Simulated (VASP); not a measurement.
# CaCl4 (I-4m2) in VASP: further runs, part 2 of 2

VASP 6.6.1.

### 3 Single point, LDA

This run uses another cell than the first one, of 23.34 Å³/atom, 0.992 times its volume.

File INCAR:

```
SYSTEM = CaCl4
  ALGO = Normal
  EDIFF = 1E-7
  ENCUT = 520
  GGA = CA
  ISIF = 2
  ISMEAR = 1
  LASPH = .TRUE.
  LCHARG = .FALSE.
  LREAL = .FALSE.
  LWAVE = .FALSE.
  NBANDS = 27
  NELM = 60
  PREC = Accurate
  SIGMA = 0.2
```

File KPOINTS:

```
k-points
0
G
  12 12 12
  0 0 0
```

File POSCAR:

```
CaCl4
1.0
   -2.5797968578      2.5797968578      4.3843074162
    2.5797968578     -2.5797968578      4.3843074162
    2.5797968578      2.5797968578     -4.3843074162
Ca Cl
1 4
Direct
    0.0000000000      0.0000000000      0.0000000000
    0.3233214025      0.3233214025      0.0000000000
    0.6766785975      0.6766785975      0.0000000000
    0.5830190450      0.0830190450      0.5000000000
   -0.0830190450      0.4169809550      0.5000000000
```

Potentials or basis: VASP PAW LDA potentials, release 64 (Ca_sv, Cl).

The run is started by

```bash
$ cat potpaw_LDA.64/Ca_sv/POTCAR potpaw_LDA.64/Cl/POTCAR > POTCAR
$ mpirun -np 1 vasp_std > vasp.out
```

OUTCAR:

```text
SYSTEM = CaCl4
   EDIFF = 1E-7
   ENCUT = 520
   GGA = CA
   ISIF = 2
   ISMEAR = 1
   LASPH = .TRUE.
   LREAL = .FALSE.
   NELM = 60
   PREC = Accurate

 ion  position               nearest neighbor table
   1  0.000  0.000  0.000-   4 2.68   5 2.68   4 2.68   5 2.68   3 2.84   2 2.84
   2  0.323  0.323  0.000-   1 2.84
   3  0.677  0.677  0.000-   1 2.84
   4  0.583  0.083  0.500-   1 2.68   1 2.68
   5  0.917  0.417  0.500-   1 2.68   1 2.68

  LATTYP: Found a body centered tetragonal cell.
 ALAT       =     5.1595937156
 C/A-ratio  =     1.6994777720

  Lattice vectors:

 A1 = (  -2.5797968578,   2.5797968578,   4.3843074162)
 A2 = (   2.5797968578,  -2.5797968578,   4.3843074162)
 A3 = (   2.5797968578,   2.5797968578,  -4.3843074162)

Analysis of symmetry for initial positions (statically):
=====================================================================
 Subroutine PRICEL returns:
 Original cell was already a primitive cell.

[... 168 lines left out ...]
  ---------------------------------------------------
  ext. energy  EPLUGINS =         0.00000000
  ---------------------------------------------------
  free energy    TOTEN  =       -16.86508668 eV

  energy without entropy =      -16.86178589  energy(sigma->0) =      -16.86398642

 E-fermi :   1.7262     XC(G=0):  -9.3993

 val. band max:        1.7256808472   @ k =  -0.3333   0.5000   0.0833
 cond. band min:       1.7275570308   @ k =   0.1667   0.1667   0.0833
 fundamental gap:      0.0018761836
 Fermi energy:         1.7262217477

 k-point     1 :       0.0000    0.0000    0.0000
  band No.  band energies     occupation
      1     -37.3960      2.00000
      2     -18.7641      2.00000
      3     -18.7641      2.00000
      4     -18.7053      2.00000
      5     -13.7122      2.00000
      6     -12.6272      2.00000
[... 709 lines left out ...]
     26       8.6735      0.00000
     27       9.6133      0.00000

 [... further k-points ...]
[... 5 lines left out ...]
  --------------------------------------------------------------------------------------
  -------------------------------------------------------------------------------------
  Total        0.0666376      0.0666376      0.0492664      0.0000000      0.0000000      0.0000000
  in kB        0.9147404      0.9147404      0.6762843      0.0000000      0.0000000      0.0000000
  external PRESSURE =       0.8352550 kB  Pullay stress =       0.0000000 kB

 VOLUME and BASIS-vectors are now :
 -----------------------------------------------------------------------------
  energy-cutoff  :      520.00
  volume of cell :      116.72
      direct lattice vectors                 reciprocal lattice vectors
    -2.579796858  2.579796858  4.384307416     0.000000000  0.193813710  0.114043098
     2.579796858 -2.579796858  4.384307416     0.193813710  0.000000000  0.114043098
     2.579796858  2.579796858 -4.384307416     0.193813710  0.193813710  0.000000000

 POSITION                                       TOTAL-FORCE (eV/Angst)
 -----------------------------------------------------------------------------------
      0.00000      0.00000      0.00000         0.000000     -0.000000     -0.000000
      0.00000      0.00000      2.83508        -0.000000      0.000000      0.010556
      0.00000      0.00000      5.93353        -0.000000      0.000000     -0.010556
      0.00000      2.57980      0.72796         0.000000     -0.000000      0.010298
      0.00000      2.57980      3.65635         0.000000     -0.000000     -0.010298
 -----------------------------------------------------------------------------------
    total drift:                                0.000000     -0.000000      0.000000

  FREE ENERGIE OF THE ION-ELECTRON SYSTEM (eV)
  ---------------------------------------------------
  free  energy   TOTEN  =       -16.8650866793 eV

  energy  without entropy=      -16.8617858943  energy(sigma->0) =      -16.86398642
```

OSZICAR:

```text
N       E                     dE             d eps       ncg     rms          rms(c)
DAV:   1     0.298250531567E+03    0.29825E+03   -0.17824E+04  8802   0.128E+03
DAV:   2     0.393352237566E+01   -0.29432E+03   -0.28704E+03 11733   0.287E+02
DAV:   3    -0.162613685624E+02   -0.20195E+02   -0.19920E+02 10271   0.753E+01
DAV:   4    -0.171090896644E+02   -0.84772E+00   -0.84494E+00 15881   0.134E+01
DAV:   5    -0.171143990290E+02   -0.53094E-02   -0.53078E-02 11042   0.114E+00    0.905E+00
DAV:   6    -0.169219614723E+02    0.19244E+00   -0.18971E-01 10985   0.229E+00    0.543E+00
DAV:   7    -0.168661826255E+02    0.55779E-01   -0.23355E-01 10863   0.273E+00    0.632E-01
DAV:   8    -0.168650617296E+02    0.11209E-02   -0.18040E-02  9933   0.748E-01    0.165E-01
DAV:   9    -0.168650579165E+02    0.38131E-05   -0.68367E-04 13774   0.143E-01    0.595E-02
DAV:  10    -0.168650798445E+02   -0.21928E-04   -0.45852E-05 11288   0.402E-02    0.166E-02
DAV:  11    -0.168650861409E+02   -0.62963E-05   -0.59686E-06 12086   0.143E-02    0.667E-03
DAV:  12    -0.168650867023E+02   -0.56145E-06   -0.12960E-06 10608   0.651E-03    0.179E-03
DAV:  13    -0.168650866793E+02    0.23022E-07   -0.15121E-07  7857   0.234E-03
   1 F= -.16865087E+02 E0= -.16863986E+02  d E =-.330079E-02
```

stdout:

```text
POSCAR found type information on POSCAR CaCl
 POSCAR found :  2 types and       5 ions
 scaLAPACK will be used
 LDA part: xc-table for (Slater(with rela. corr.)+CA(PZ))
 , standard interpolation
 POSCAR, INCAR and KPOINTS ok, starting setup
 FFT: planning ... GRIDC
 FFT: planning ... GRID_SOFT
 FFT: planning ... GRID
 WAVECAR not read
 entering main loop
```

It took 4.9 min on 1 thread of AMD EPYC 9R45 (Zen 5), shared host; peak memory 0.49 GiB.

Results:

| Property | Result |
| --- | --- |
| Free energy | -16.8651 eV |
| Pressure | 0.1 GPa |
| Largest force | 0.011 eV/Å |
| Band gap on the k mesh | zero (band 19 reaches 2.35 eV, above the bottom of band 20 at 1.10 eV) |

Forces on the atoms (eV/Å):
```
Ca   0.000  0.000  0.000
Cl   0.000  0.000  0.011
Cl   0.000  0.000 -0.011
Cl   0.000  0.000  0.010
Cl   0.000  0.000 -0.010
```
